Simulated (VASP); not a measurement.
Output of a VASP run:

OSZICAR:
```
       N       E                     dE             d eps       ncg     rms          rms(c)
DAV:   1     0.637935727407E+03    0.63794E+03   -0.28228E+04  1868   0.234E+03
DAV:   2     0.610758778260E+02   -0.57686E+03   -0.55543E+03  2075   0.592E+02
DAV:   3    -0.208061375166E+02   -0.81882E+02   -0.80844E+02  2147   0.235E+02
DAV:   4    -0.233775703672E+02   -0.25714E+01   -0.25626E+01  2210   0.444E+01
DAV:   5    -0.234107635203E+02   -0.33193E-01   -0.33188E-01  2155   0.476E+00    0.140E+01
DAV:   6    -0.173771671697E+02    0.60336E+01   -0.11842E+02  1860   0.129E+02    0.101E+01
DAV:   7    -0.193923718454E+02   -0.20152E+01   -0.28778E+00  2624   0.240E+01    0.730E+00
DAV:   8    -0.204507516974E+02   -0.10584E+01   -0.12018E+01  2536   0.323E+01    0.605E+00
DAV:   9    -0.189517401308E+02    0.14990E+01   -0.35619E+00  1935   0.183E+01    0.271E+00
DAV:  10    -0.191517133846E+02   -0.19997E+00   -0.83193E-01  1874   0.905E+00    0.560E-01
DAV:  11    -0.193940275177E+02   -0.24231E+00   -0.39455E-01  2857   0.821E+00    0.112E+00
DAV:  12    -0.194418544490E+02   -0.47827E-01   -0.46902E-02  1987   0.230E+00    0.513E-01
DAV:  13    -0.194324918705E+02    0.93626E-02   -0.31631E-02  2223   0.140E+00    0.101E-01
DAV:  14    -0.194396487008E+02   -0.71568E-02   -0.61596E-03  1985   0.890E-01    0.147E-01
DAV:  15    -0.194388294246E+02    0.81928E-03   -0.16832E-03  2556   0.534E-01    0.827E-02
DAV:  16    -0.194401788154E+02   -0.13494E-02   -0.37989E-04  1979   0.192E-01    0.339E-02
DAV:  17    -0.194402058057E+02   -0.26990E-04   -0.72099E-05  2245   0.810E-02    0.615E-03
DAV:  18    -0.194403083540E+02   -0.10255E-03   -0.24189E-05  2005   0.699E-02    0.468E-03
DAV:  19    -0.194403116341E+02   -0.32801E-05   -0.12895E-06  2182   0.125E-02    0.261E-03
DAV:  20    -0.194403132240E+02   -0.15899E-05   -0.74166E-07  2028   0.821E-03    0.138E-03
DAV:  21    -0.194403139149E+02   -0.69091E-06   -0.20231E-07  1514   0.932E-03    0.237E-04
DAV:  22    -0.194403140510E+02   -0.13613E-06   -0.15539E-07  1112   0.516E-03    0.484E-04
DAV:  23    -0.194403139803E+02    0.70734E-07   -0.34451E-08  1042   0.314E-03
   1 F= -.19440314E+02 E0= -.19440314E+02  d E =0.000000E+00
       N       E                     dE             ncg
       N       E                     dE             ncg
```

### OUTCAR
```
------------------------ aborting loop because EDIFF is reached ----------------------------------------
  FORCE on cell =-STRESS in cart. coord.  units (eV):
  Direction    XX          YY          ZZ          XY          YZ          ZX
  --------------------------------------------------------------------------------------
  Total        0.0351863      0.0351863      0.0549513      0.0000000      0.0000000      0.0000000
  in kB        0.8035990      0.8035990      1.2550015      0.0000000      0.0000000      0.0000000
  external PRESSURE =       0.9540665 kB  Pullay stress =       0.0000000 kB
  volume of cell :       70.15
      direct lattice vectors                 reciprocal lattice vectors
     4.721974390  0.000000000  0.000000000     0.211775820  0.000000000  0.000000000
     0.000000000  4.721974390  0.000000000     0.000000000  0.211775820  0.000000000
     0.000000000  0.000000000  3.146279189     0.000000000  0.000000000  0.317835748
 POSITION                                       TOTAL-FORCE (eV/Angst)
 -----------------------------------------------------------------------------------
      0.00000      0.00000      0.00000         0.000000      0.000000      0.000000
      2.36099      2.36099      1.57314         0.000000      0.000000      0.000000
      1.43259      1.43259      0.00000         0.009551      0.009551      0.000000
      3.79358      0.92840      1.57314         0.009551     -0.009551     -0.000000
      0.92840      3.79358      1.57314        -0.009551      0.009551      0.000000
      3.28938      3.28938      0.00000        -0.009551     -0.009551     -0.000000
 -----------------------------------------------------------------------------------
    total drift:                                0.000000      0.000000      0.000000
  FREE ENERGIE OF THE ION-ELECTRON SYSTEM (eV)
  ---------------------------------------------------
  free  energy   TOTEN  =       -19.4403139803 eV

  energy  without entropy=      -19.4403139803  energy(sigma->0) =      -19.44031398

 total charge

# of ion       s       p       d       tot
------------------------------------------
    1        0.325   0.355   9.983  10.662
    2        0.325   0.355   9.983  10.662
    3        1.698   4.343   0.000   6.041
    4        1.698   4.343   0.000   6.041
    5        1.698   4.343   0.000   6.041
    6        1.698   4.343   0.000   6.041
--------------------------------------------------
tot          7.443  18.081  19.966  45.490

 Electric field gradients after diagonalization (V/A^2)
 (convention: |V_zz| > |V_xx| > |V_yy|)
----------------------------------------------------------------------
 ion       V_xx      V_yy      V_zz     asymmetry (V_yy - V_xx)/ V_zz
----------------------------------------------------------------------
   1     -12.838    -8.315    21.153       0.214
   2     -12.838    -8.315    21.153       0.214
   3      63.843    26.698   -90.540       0.410
   4      63.843    26.698   -90.540       0.410
   5      63.843    26.698   -90.540       0.410
   6      63.843    26.698   -90.540       0.410
```
(Selected blocks of OUTCAR.)

**POSCAR**
```
ZnF2
1
    4.7219743901     0.0000000000     0.0000000000
   -0.0000000000     4.7219743901     0.0000000000
    0.0000000000     0.0000000000     3.1462791889
Zn F
2 4
Direct
  0.0000000000   1.0000000000   0.0000000000
  0.5000000000   0.5000000000   0.5000000000
  0.3033883596   0.3033883596   0.0000000000
  0.8033883596   0.1966116404   0.5000000000
  0.1966116404   0.8033883596   0.5000000000
  0.6966116404   0.6966116404   1.0000000000
```

Question: Reconstruct the remaining input files.

Answer: This is not unique; one that fits is the input of the run itself, revTPSS meta-GGA, plane waves, VASP's PBE PAW potentials (set 64).

### INCAR
```
! general
SYSTEM   =  ZnF2
PREC     =  Accurate
ENCUT    =  520
LREAL    =  F
LASPH    =  T

! electronic loop
EDIFF    =  1E-7
NELM     =  100
ALGO     =  Normal
LMAXMIX  =  4
LMIXTAU  =  T

! smearing
ISMEAR   =  -5

! functional
METAGGA  =  RTPSS

! ions
ISIF     =  2

! output
LWAVE    =  F
LCHARG   =  F
LORBIT   =  11
NEDOS    =  601

! other
LEFG     =  T
```

### KPOINTS
```
K-points
0
G
  5 5 8
0 0 0
```

File KPOINTS_OPT:
```
k-points along high-symmetry lines
6
Line-mode
Reciprocal
  0.000000   0.000000   0.000000 ! GAMMA
  0.000000   0.500000   0.000000 ! X

  0.000000   0.500000   0.000000 ! X
  0.500000   0.500000   0.000000 ! M

  0.500000   0.500000   0.000000 ! M
  0.000000   0.000000   0.000000 ! GAMMA

  0.000000   0.000000   0.000000 ! GAMMA
  0.000000   0.000000   0.500000 ! Z

  0.000000   0.000000   0.500000 ! Z
  0.000000   0.500000   0.500000 ! R

  0.000000   0.500000   0.500000 ! R
  0.500000   0.500000   0.500000 ! A

  0.500000   0.500000   0.500000 ! A
  0.000000   0.000000   0.500000 ! Z

  0.000000   0.500000   0.000000 ! X
  0.000000   0.500000   0.500000 ! R

  0.500000   0.500000   0.000000 ! M
  0.500000   0.500000   0.500000 ! A
```

POTCAR, in this order: Zn F (PBE.64 set). Program: vasp_std.

The compound is ZnF2 in the rutile structure. It was relaxed first.
